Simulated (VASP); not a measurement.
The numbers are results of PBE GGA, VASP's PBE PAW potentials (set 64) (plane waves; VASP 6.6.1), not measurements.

VASP input:

KPOINTS:
```
Automatic mesh
0
G
  16 16 12
```

**INCAR**
```
# general
SYSTEM   = CuAu
PREC     = Accurate
ENCUT    = 300
LREAL    = .FALSE.
LASPH    = .TRUE.

# electronic loop
EDIFF    = 1E-8
NELM     = 100
ALGO     = Normal
LMAXMIX  = 6

# smearing
ISMEAR   = 0
SIGMA    = 0.136

# functional
GGA      = PE

# ions
IBRION   = 8
NSW      = 1
ISIF     = 2

# output
LWAVE    = .FALSE.
LCHARG   = .FALSE.

# other
LEPSILON = .FALSE.
```

POSCAR:
```
CuAu
1
    2.7802880000     0.0000000000     0.0000000000
    0.0000000000     2.7802880000     0.0000000000
    0.0000000000     0.0000000000     3.4931440000
Cu Au
1 1
Direct
  0.5000000000   0.5000000000   0.5000000000
  0.0000000000   0.0000000000   0.0000000000
```

POTCAR, in this order: Cu Au (PBE.64 set). Program: vasp_std.

The resulting files:

### OSZICAR
```
       N       E                     dE             d eps       ncg     rms          rms(c)
DAV:   1     0.898589925096E+02    0.89859E+02   -0.80707E+03 10445   0.134E+03
DAV:   2    -0.564352704200E+01   -0.95503E+02   -0.91202E+02  9709   0.259E+02
DAV:   3    -0.787407273881E+01   -0.22305E+01   -0.22171E+01 11923   0.473E+01
DAV:   4    -0.789828461461E+01   -0.24212E-01   -0.24208E-01 10810   0.416E+00
DAV:   5    -0.789908484405E+01   -0.80023E-03   -0.80022E-03 13998   0.830E-01    0.135E+01
DAV:   6    -0.730943277644E+01    0.58965E+00   -0.75127E+00  9620   0.783E+01    0.579E+00
DAV:   7    -0.700569188166E+01    0.30374E+00   -0.32432E+00 11606   0.848E+01    0.685E+00
DAV:   8    -0.691623560973E+01    0.89456E-01   -0.32483E-01 11460   0.159E+01    0.311E+00
DAV:   9    -0.690708435538E+01    0.91513E-02   -0.37815E-02 14540   0.488E+00    0.253E-01
DAV:  10    -0.690660806795E+01    0.47629E-03   -0.44204E-03 13735   0.922E-01    0.949E-02
DAV:  11    -0.690660793958E+01    0.12838E-06   -0.77922E-05 12690   0.109E-01    0.377E-02
DAV:  12    -0.690660312904E+01    0.48105E-05   -0.25277E-06 14642   0.400E-02    0.294E-03
DAV:  13    -0.690660283215E+01    0.29689E-06   -0.71576E-07 13465   0.277E-02    0.223E-03
DAV:  14    -0.690660291985E+01   -0.87706E-07   -0.14426E-07 12149   0.122E-02    0.227E-04
DAV:  15    -0.690660291834E+01    0.15120E-08   -0.24235E-09  6090   0.104E-03
   1 F= -.69066029E+01 E0= -.69041245E+01  d E =-.495687E-02
 Linear response reoptimize wavefunctions
DAV:   1    -0.690660291628E+01    0.20636E-08   -0.90887E-10  6706   0.517E-04
DAV:   2    -0.690660291631E+01   -0.26830E-10   -0.23871E-10  5628   0.210E-04
 Linear response DOF=           4
 Linear response progress:
  Degree of freedom:   1/  4
       N       E                     dE             d eps       ncg     rms          rms(c)
RMM:   1    -0.239049833692E+00   -0.23905E+00   -0.11205E-01 22782   0.487E+00
RMM:   2    -0.238057703112E+00    0.99213E-03   -0.75730E-03 22446   0.130E+00    0.866E-02
RMM:   3    -0.238144586566E+00   -0.86883E-04   -0.89838E-04 26074   0.272E-01    0.587E-02
RMM:   4    -0.238242178546E+00   -0.97592E-04   -0.30000E-04 26195   0.149E-01    0.196E-02
RMM:   5    -0.238184176126E+00    0.58002E-04   -0.29537E-05 26354   0.424E-02    0.546E-03
RMM:   6    -0.238178097360E+00    0.60788E-05   -0.15869E-06 27102   0.137E-02    0.293E-03
RMM:   7    -0.238177538197E+00    0.55916E-06   -0.33172E-07 23267   0.788E-03    0.882E-04
RMM:   8    -0.238177016295E+00    0.52190E-06   -0.84602E-08 26029   0.330E-03    0.205E-04
RMM:   9    -0.238176865706E+00    0.15059E-06   -0.12788E-08 28147   0.921E-04    0.196E-04
RMM:  10    -0.238176560825E+00    0.30488E-06   -0.45561E-09 27469   0.326E-04    0.106E-04
RMM:  11    -0.238175716101E+00    0.84472E-06   -0.38106E-09 28352   0.260E-04    0.582E-05
RMM:  12    -0.238175650305E+00    0.65796E-07   -0.39342E-09 26589   0.121E-04    0.228E-05
RMM:  13    -0.238175625745E+00    0.24560E-07   -0.36564E-09 29188   0.594E-05    0.101E-05
RMM:  14    -0.238175617294E+00    0.84506E-08   -0.39556E-09 28051   0.466E-05    0.160E-06
 Linear response progress:
  Degree of freedom:   2/  4
       N       E                     dE             d eps       ncg     rms          rms(c)
RMM:   1    -0.246648138115E+00   -0.24665E+00   -0.11851E-01 12752   0.497E+00
RMM:   2    -0.243955541952E+00    0.26926E-02   -0.81156E-03 12247   0.142E+00    0.950E-02
RMM:   3    -0.244262635250E+00   -0.30709E-03   -0.11559E-03 14640   0.310E-01    0.616E-02
RMM:   4    -0.244477855918E+00   -0.21522E-03   -0.21295E-04 15088   0.120E-01    0.870E-03
RMM:   5    -0.244448363402E+00    0.29493E-04   -0.10456E-05 15133   0.277E-02    0.509E-03
RMM:   6    -0.244457063150E+00   -0.86997E-05   -0.50835E-07 13876   0.108E-02    0.238E-03
RMM:   7    -0.244458504055E+00   -0.14409E-05   -0.51825E-07 13317   0.825E-03    0.846E-04
RMM:   8    -0.244455870733E+00    0.26333E-05   -0.98081E-08 15294   0.287E-03    0.531E-04
RMM:   9    -0.244453556907E+00    0.23138E-05   -0.85115E-09 15410   0.839E-04    0.268E-04
RMM:  10    -0.244451492545E+00    0.20644E-05   -0.12057E-09 15502   0.444E-04    0.714E-05
RMM:  11    -0.244450696618E+00    0.79593E-06   -0.32965E-10 15864   0.137E-04    0.179E-05
RMM:  12    -0.244450496092E+00    0.20053E-06   -0.47109E-11 16324   0.815E-05    0.332E-06
RMM:  13    -0.244450503436E+00   -0.73444E-08    0.10634E-09 16125   0.432E-05    0.189E-06
 Linear response progress:
  Degree of freedom:   3/  4
       N       E                     dE             d eps       ncg     rms          rms(c)
RMM:   1    -0.271780109828E+00   -0.27178E+00   -0.22834E-01 30255   0.447E+00
RMM:   2    -0.270884836209E+00    0.89527E-03   -0.12201E-02 24198   0.130E+00    0.850E-02
RMM:   3    -0.270756685635E+00    0.12815E-03   -0.30867E-03 27795   0.440E-01    0.572E-02
RMM:   4    -0.270496513349E+00    0.26017E-03   -0.39419E-04 27459   0.155E-01    0.872E-03
RMM:   5    -0.270538864201E+00   -0.42351E-04   -0.19004E-05 28015   0.392E-02    0.483E-03
RMM:   6    -0.270527328795E+00    0.11535E-04   -0.24433E-06 26652   0.149E-02    0.269E-03
RMM:   7    -0.270521165631E+00    0.61632E-05   -0.33184E-07 24467   0.822E-03    0.119E-03
RMM:   8    -0.270507819161E+00    0.13346E-04   -0.23794E-07 28157   0.402E-03    0.400E-04
RMM:   9    -0.270502209068E+00    0.56101E-05   -0.27120E-08 28413   0.117E-03    0.154E-04
RMM:  10    -0.270499648949E+00    0.25601E-05   -0.73691E-09 28978   0.419E-04    0.481E-05
RMM:  11    -0.270499431700E+00    0.21725E-06   -0.17343E-09 28799   0.191E-04    0.139E-05
RMM:  12    -0.270499320663E+00    0.11104E-06   -0.13645E-09 29275   0.991E-05    0.358E-06
RMM:  13    -0.270499316566E+00    0.40970E-08   -0.11394E-09 29480   0.657E-05    0.139E-06
 Linear response progress:
  Degree of freedom:   4/  4
       N       E                     dE             d eps       ncg     rms          rms(c)
RMM:   1    -0.292555169554E+00   -0.29256E+00   -0.22589E-01 17245   0.478E+00
RMM:   2    -0.291533587706E+00    0.10216E-02   -0.12431E-02 13319   0.141E+00    0.882E-02
RMM:   3    -0.291877562338E+00   -0.34397E-03   -0.33690E-03 15445   0.463E-01    0.610E-02
RMM:   4    -0.291980925097E+00   -0.10336E-03   -0.38316E-04 15234   0.156E-01    0.114E-02
RMM:   5    -0.292074672928E+00   -0.93748E-04   -0.26140E-05 15590   0.439E-02    0.529E-03
RMM:   6    -0.292086309603E+00   -0.11637E-04   -0.21593E-06 14590   0.132E-02    0.225E-03
RMM:   7    -0.292083000281E+00    0.33093E-05   -0.43368E-07 13850   0.700E-03    0.128E-03
RMM:   8    -0.292075951296E+00    0.70490E-05   -0.10697E-07 14163   0.394E-03    0.393E-04
RMM:   9    -0.292069181050E+00    0.67702E-05   -0.58638E-08 15087   0.179E-03    0.137E-04
RMM:  10    -0.292068114648E+00    0.10664E-05   -0.10815E-08 15790   0.547E-04    0.665E-05
RMM:  11    -0.292068181386E+00   -0.66738E-07   -0.18743E-09 16233   0.193E-04    0.347E-05
RMM:  12    -0.292067708397E+00    0.47299E-06   -0.15461E-09 15762   0.118E-04    0.122E-05
RMM:  13    -0.292067806994E+00   -0.98596E-07   -0.71934E-10 16360   0.758E-05    0.250E-06
RMM:  14    -0.292067816114E+00   -0.91205E-08   -0.96358E-10 16359   0.559E-05    0.173E-06
 Linear response finished
```

**OUTCAR**
```
------------------------ aborting loop because EDIFF is reached ----------------------------------------

   1 f  =    7.202623 THz    45.255416 2PiTHz  240.253647 cm-1    29.787642 meV
             X         Y         Z           dx          dy          dz
      1.390144  1.390144  1.746572     0.000000   -0.000000   -0.869607
      0.000000  0.000000  0.000000    -0.000000    0.000000    0.493744

   2 f  =    5.378469 THz    33.793918 2PiTHz  179.406418 cm-1    22.243551 meV
             X         Y         Z           dx          dy          dz
      1.390144  1.390144  1.746572    -0.000700    0.869046   -0.000000
      0.000000  0.000000  0.000000     0.000398   -0.494731    0.000000

   3 f  =    5.378469 THz    33.793918 2PiTHz  179.406418 cm-1    22.243551 meV
             X         Y         Z           dx          dy          dz
      1.390144  1.390144  1.746572    -0.869046   -0.000700   -0.000000
      0.000000  0.000000  0.000000     0.494731    0.000398    0.000000

   4 f/i=    0.001207 THz     0.007582 2PiTHz    0.040250 cm-1     0.004990 meV
             X         Y         Z           dx          dy          dz
      1.390144  1.390144  1.746572     0.000000   -0.000000   -0.493744
      0.000000  0.000000  0.000000    -0.000000    0.000000   -0.869607

   5 f/i=    0.005203 THz     0.032691 2PiTHz    0.173552 cm-1     0.021518 meV
             X         Y         Z           dx          dy          dz
      1.390144  1.390144  1.746572     0.052819    0.491903   -0.000000
      0.000000  0.000000  0.000000     0.092783    0.864079    0.000000

   6 f/i=    0.005203 THz     0.032691 2PiTHz    0.173552 cm-1     0.021518 meV
             X         Y         Z           dx          dy          dz
      1.390144  1.390144  1.746572     0.491903   -0.052819    0.000000
      0.000000  0.000000  0.000000     0.864079   -0.092783    0.000000

 ELASTIC MODULI CONTR FROM IONIC RELAXATION (kBar)
 Direction    XX          YY          ZZ          XY          YZ          ZX
 --------------------------------------------------------------------------------
 XX           0.0000      0.0000      0.0000      0.0000      0.0000      0.0000
 YY           0.0000      0.0000      0.0000      0.0000      0.0000      0.0000
 ZZ           0.0000      0.0000      0.0000      0.0000      0.0000      0.0000
 XY           0.0000      0.0000      0.0000      0.0000      0.0000      0.0000
 YZ           0.0000      0.0000      0.0000      0.0000      0.0000      0.0000
 ZX           0.0000      0.0000      0.0000      0.0000      0.0000      0.0000
 --------------------------------------------------------------------------------
```
(Selected blocks of OUTCAR.)

At this cut-off the stress carries a Pulay error, which pulls relaxed volumes low.

The structure comes from a computed database's CuAu entry; how it stands against other phases isn't given here. The cell was not relaxed at this level: it is held compressed, at a computed pressure of about 18 GPa, so the optical frequencies are not those of CuAu at zero pressure. The run is one of a series of settings (EDIFF = 1E-8, IBRION = 8, LEPSILON = .FALSE., NSW = 1 against the base run), some of them coarse on purpose.
